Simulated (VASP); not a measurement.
Computed with PBE GGA, VASP's PBE PAW potentials (set 64) (plane waves; VASP).

The input files of a VASP run:

File POSCAR:
```
TlCl
1
    3.2110000000     0.0000000000     0.0000000000
    0.0000000000     3.2110000000     0.0000000000
    0.0000000000     0.0000000000     3.2110000000
Tl Cl
1 1
Direct
  0.0000000000   0.0000000000   0.0000000000
  0.5000000000   0.5000000000   0.5000000000
```

**KPOINTS**
```
kpoints
0
Gamma
 7 7 7
0 0 0
```

### INCAR
```
SYSTEM = TlCl
PREC = Accurate
ENCUT = 400
EDIFF = 1E-6
NELM = 100
ALGO = Normal
LREAL = .FALSE.
LASPH = .TRUE.
ISMEAR = 0
SIGMA = 0.05
GGA = PE
LMAXMIX = 4
LWAVE = .FALSE.
LCHARG = .FALSE.
IBRION = 2
ISIF = 3
NSW = 60
EDIFFG = -0.01
```

POTCAR, in this order: Tl_d Cl (PBE.64 set). Program: vasp_std.

The run wrote:

File OSZICAR:
```
...
DAV:   1    -0.596002174320E+01   -0.20265E-01   -0.38569E-01   566   0.530E+00    0.842E-01
DAV:   2    -0.594208433283E+01    0.17937E-01   -0.38019E-02   560   0.150E+00    0.256E-01
DAV:   3    -0.593978707253E+01    0.22973E-02   -0.83922E-03   566   0.756E-01    0.195E-01
DAV:   4    -0.593973958718E+01    0.47485E-04   -0.27813E-04   668   0.127E-01    0.466E-02
DAV:   5    -0.593973701238E+01    0.25748E-05   -0.45881E-05   638   0.426E-02    0.137E-02
DAV:   6    -0.593973805022E+01   -0.10378E-05   -0.37224E-06   566   0.138E-02    0.357E-03
DAV:   7    -0.593973824154E+01   -0.19132E-06   -0.34236E-07   298   0.444E-03
   5 F= -.59397382E+01 E0= -.59397382E+01  d E =-.250053E+01
       N       E                     dE             d eps       ncg     rms          rms(c)
DAV:   1    -0.593973916430E+01   -0.11141E-05   -0.86829E-07   286   0.786E-03    0.121E-03
DAV:   2    -0.593973916283E+01    0.14668E-08   -0.96038E-08   280   0.237E-03
   6 F= -.59397392E+01 E0= -.59397392E+01  d E =-.921290E-06
       N       E                     dE             d eps       ncg     rms          rms(c)
DAV:   1    -0.593974212486E+01   -0.29606E-05   -0.77057E-06   560   0.238E-02    0.382E-03
DAV:   2    -0.593974183117E+01    0.29369E-06   -0.80349E-07   280   0.704E-03
   7 F= -.59397418E+01 E0= -.59397418E+01  d E =-.358962E-05
       N       E                     dE             d eps       ncg     rms          rms(c)
DAV:   1    -0.593974175670E+01    0.36817E-06   -0.23354E-07   280   0.429E-03    0.111E-03
DAV:   2    -0.593974170290E+01    0.53793E-07   -0.96431E-09   280   0.978E-04
   8 F= -.59397417E+01 E0= -.59397417E+01  d E =0.128265E-06
       N       E                     dE             d eps       ncg     rms          rms(c)
DAV:   1    -0.593974164746E+01    0.10924E-06   -0.34311E-09   280   0.434E-04    0.956E-05
DAV:   2    -0.593974164700E+01    0.45657E-09   -0.51705E-10   280   0.156E-04
   9 F= -.59397416E+01 E0= -.59397416E+01  d E =0.184165E-06
       N       E                     dE             d eps       ncg     rms          rms(c)
DAV:   1    -0.593974167962E+01   -0.32163E-07   -0.15651E-09   280   0.360E-04    0.474E-05
DAV:   2    -0.593974168043E+01   -0.80672E-09   -0.18274E-10   280   0.102E-04
  10 F= -.59397417E+01 E0= -.59397417E+01  d E =0.150739E-06
       N       E                     dE             d eps       ncg     rms          rms(c)
DAV:   1    -0.593974174652E+01   -0.66900E-07   -0.49502E-09   280   0.614E-04    0.932E-05
DAV:   2    -0.593974174871E+01   -0.21869E-08   -0.61966E-10   280   0.184E-04
  11 F= -.59397417E+01 E0= -.59397417E+01  d E =0.824582E-07
       N       E                     dE             d eps       ncg     rms          rms(c)
DAV:   1    -0.593974188162E+01   -0.13509E-06   -0.19437E-08   280   0.122E-03    0.185E-04
DAV:   2    -0.593974188513E+01   -0.35132E-08   -0.24291E-09   280   0.367E-04
  12 F= -.59397419E+01 E0= -.59397419E+01  d E =-.539601E-07
       N       E                     dE             d eps       ncg     rms          rms(c)
DAV:   1    -0.593974215261E+01   -0.27099E-06   -0.77840E-08   280   0.244E-03    0.371E-04
DAV:   2    -0.593974215784E+01   -0.52355E-08   -0.97352E-09   280   0.734E-04
  13 F= -.59397422E+01 E0= -.59397422E+01  d E =-.326676E-06
       N       E                     dE             d eps       ncg     rms          rms(c)
DAV:   1    -0.593974270124E+01   -0.54863E-06   -0.31140E-07   280   0.487E-03    0.742E-04
DAV:   2    -0.593974270326E+01   -0.20204E-08   -0.38947E-08   280   0.147E-03
  14 F= -.59397427E+01 E0= -.59397427E+01  d E =-.872093E-06
       N       E                     dE             d eps       ncg     rms          rms(c)
DAV:   1    -0.593974382404E+01   -0.11228E-05   -0.12453E-06   280   0.975E-03    0.148E-03
DAV:   2    -0.593974379475E+01    0.29283E-07   -0.15575E-07   280   0.294E-03
  15 F= -.59397438E+01 E0= -.59397438E+01  d E =-.196359E-05
       N       E                     dE             d eps       ncg     rms          rms(c)
DAV:   1    -0.593974618665E+01   -0.23626E-05   -0.51207E-06   440   0.195E-02    0.315E-03
DAV:   2    -0.593974598205E+01    0.20460E-06   -0.56216E-07   280   0.595E-03
  16 F= -.59397460E+01 E0= -.59397460E+01  d E =-.415088E-05
       N       E                     dE             d eps       ncg     rms          rms(c)
DAV:   1    -0.593975137574E+01   -0.51891E-05   -0.21030E-05   560   0.391E-02    0.634E-03
DAV:   2    -0.593975036786E+01    0.10079E-05   -0.23113E-06   296   0.119E-02    0.229E-03
DAV:   3    -0.593975014961E+01    0.21825E-06   -0.69858E-07   280   0.742E-03
  17 F= -.59397501E+01 E0= -.59397501E+01  d E =-.831844E-05
       N       E                     dE             d eps       ncg     rms          rms(c)
DAV:   1    -0.593976342007E+01   -0.13052E-04   -0.10065E-04   560   0.853E-02    0.136E-02
DAV:   2    -0.593975907443E+01    0.43456E-05   -0.99566E-06   560   0.242E-02    0.422E-03
DAV:   3    -0.593975837231E+01    0.70212E-06   -0.21604E-06   304   0.124E-02
  18 F= -.59397584E+01 E0= -.59397584E+01  d E =-.165411E-04
       N       E                     dE             d eps       ncg     rms          rms(c)
DAV:   1    -0.593979432242E+01   -0.35248E-04   -0.39237E-04   560   0.169E-01    0.267E-02
DAV:   2    -0.593977667047E+01    0.17652E-04   -0.38565E-05   560   0.478E-02    0.835E-03
DAV:   3    -0.593977411444E+01    0.25560E-05   -0.87418E-06   560   0.243E-02    0.666E-03
DAV:   4    -0.593977335523E+01    0.75920E-06   -0.27643E-07   280   0.420E-03
  19 F= -.59397734E+01 E0= -.59397734E+01  d E =-.315241E-04
       N       E                     dE             d eps       ncg     rms          rms(c)
DAV:   1    -0.593988384465E+01   -0.10973E-03   -0.15808E-03   560   0.340E-01    0.541E-02
DAV:   2    -0.593981231932E+01    0.71525E-04   -0.15334E-04   560   0.954E-02    0.165E-02
DAV:   3    -0.593980248833E+01    0.98310E-05   -0.34580E-05   560   0.485E-02    0.129E-02
DAV:   4    -0.593980087900E+01    0.16093E-05   -0.10443E-06   322   0.821E-03    0.285E-03
DAV:   5    -0.593980066949E+01    0.20951E-06   -0.26597E-07   280   0.399E-03
  20 F= -.59398007E+01 E0= -.59398007E+01  d E =-.588383E-04
       N       E                     dE             d eps       ncg     rms          rms(c)
DAV:   1    -0.594017693351E+01   -0.37605E-03   -0.63852E-03   560   0.683E-01    0.109E-01
DAV:   2    -0.593988610237E+01    0.29083E-03   -0.61649E-04   560   0.191E-01    0.331E-02
DAV:   3    -0.593984710667E+01    0.38996E-04   -0.13921E-04   560   0.972E-02    0.257E-02
DAV:   4    -0.593984333810E+01    0.37686E-05   -0.46768E-06   574   0.164E-02    0.587E-03
DAV:   5    -0.593984291861E+01    0.41950E-06   -0.85040E-07   280   0.604E-03
  21 F= -.59398429E+01 E0= -.59398429E+01  d E =-.101087E-03
       N       E                     dE             d eps       ncg     rms          rms(c)
DAV:   1    -0.594121036143E+01   -0.13670E-02   -0.25506E-02   560   0.137E+00    0.217E-01
DAV:   2    -0.594004190437E+01    0.11685E-02   -0.24624E-03   560   0.382E-01    0.661E-02
DAV:   3    -0.593988707043E+01    0.15483E-03   -0.55546E-04   560   0.194E-01    0.516E-02
DAV:   4    -0.593987724639E+01    0.98240E-05   -0.18872E-05   670   0.329E-02    0.117E-02
DAV:   5    -0.593987622076E+01    0.10256E-05   -0.34792E-06   578   0.118E-02    0.318E-03
DAV:   6    -0.593987597685E+01    0.24391E-06   -0.27593E-07   280   0.391E-03
  22 F= -.59398760E+01 E0= -.59398760E+01  d E =-.134146E-03
```

File OUTCAR:
```
------------------------ aborting loop because EDIFF is reached ----------------------------------------
  FORCE on cell =-STRESS in cart. coord.  units (eV):
  Direction    XX          YY          ZZ          XY          YZ          ZX
  --------------------------------------------------------------------------------------
  Total        0.0000591      0.0000591      0.0000591     -0.0000000     -0.0000000      0.0000000
  in kB        0.0016385      0.0016385      0.0016385     -0.0000000     -0.0000000      0.0000000
  external PRESSURE =       0.0016385 kB  Pullay stress =       0.0000000 kB
  volume of cell :       57.79
      direct lattice vectors                 reciprocal lattice vectors
     3.866246224  0.000000000 -0.000000000     0.258648814  0.000000000 -0.000000000
    -0.000000000  3.866246224  0.000000000    -0.000000000  0.258648814  0.000000000
     0.000000000 -0.000000000  3.866246224     0.000000000 -0.000000000  0.258648814
  FREE ENERGIE OF THE ION-ELECTRON SYSTEM (eV)
  ---------------------------------------------------
  free  energy   TOTEN  =        -5.9398759769 eV

  energy  without entropy=       -5.9398759768  energy(sigma->0) =       -5.93987598

 reached required accuracy - stopping structural energy minimisation
```
(Selected blocks of OUTCAR.)

### CONTCAR
```
TlCl
   1.00000000000000
     3.8662462240911557    0.0000000000000000   -0.0000000000000000
    -0.0000000000000000    3.8662462240911557    0.0000000000000000
     0.0000000000000000   -0.0000000000000000    3.8662462240911557
  Tl              Cl
     1     1
Direct
     0.0000000000000000    1.0000000000000000    0.0000000000000000
     0.5000000000000000    0.5000000000000000    0.5000000000000000
```

OUTCAR:
```
 val. band max:        2.2782753819   @ k =   0.4286   0.0000   0.0000

 cond. band min:       4.8525884302   @ k =   0.4286   0.0000   0.0000


 Fermi energy:         2.4933137851

 k-point     1 :       0.0000    0.0000    0.0000
  band No.  band energies     occupation
      1     -11.1945      2.00000
      2      -7.4218      2.00000
      3      -7.4218      2.00000
      4      -7.1924      2.00000
      5      -7.1924      2.00000
      6      -7.1924      2.00000
      7      -2.0645      2.00000
      8       1.0274      2.00000
      9       1.0274      2.00000
     10       1.0274      2.00000
     11      10.1629      0.00000
     12      10.1629      0.00000
     13      10.1629      0.00000
     14      10.3539      0.00000

 k-point     2 :       0.1429    0.0000    0.0000
  band No.  band energies     occupation
      1     -11.1531      2.00000
      2      -7.4193      2.00000
      3      -7.3905      2.00000
      4      -7.2066      2.00000
      5      -7.2066      2.00000
      6      -7.1911      2.00000
      7      -2.2238      2.00000
      8       1.1002      2.00000
      9       1.1002      2.00000
     10       1.1772      2.00000
     11       8.4014      0.00000
     12       9.9468      0.00000
     13       9.9468      0.00000
     14      10.4806      0.00000

 k-point     3 :       0.2857    0.0000    0.0000
  band No.  band energies     occupation
      1     -11.0566      2.00000
      2      -7.4137      2.00000
      3      -7.3224      2.00000
      4      -7.2381      2.00000
      5      -7.2381      2.00000
      6      -7.1883      2.00000
      7      -2.5649      2.00000
      8       1.2709      2.00000
      9       1.2709      2.00000
     10       1.6291      2.00000
     11       6.3856      0.00000
     12       9.4549      0.00000
     13       9.4549      0.00000
     14      10.8369      0.00000

 k-point     4 :       0.4286    0.0000    0.0000
  band No.  band energies     occupation
...
```

Energy and stress use the plane-wave basis of the starting cell. Unless said otherwise, spin-orbit coupling is left out, though it shifts the bands of the heavy elements here.

The structure was generated: TlCl was put into the CsCl type type (Pm-3m), which need not be its known phase. This run relaxes it. Symmetry was kept, so distortions that lower it aren't found.
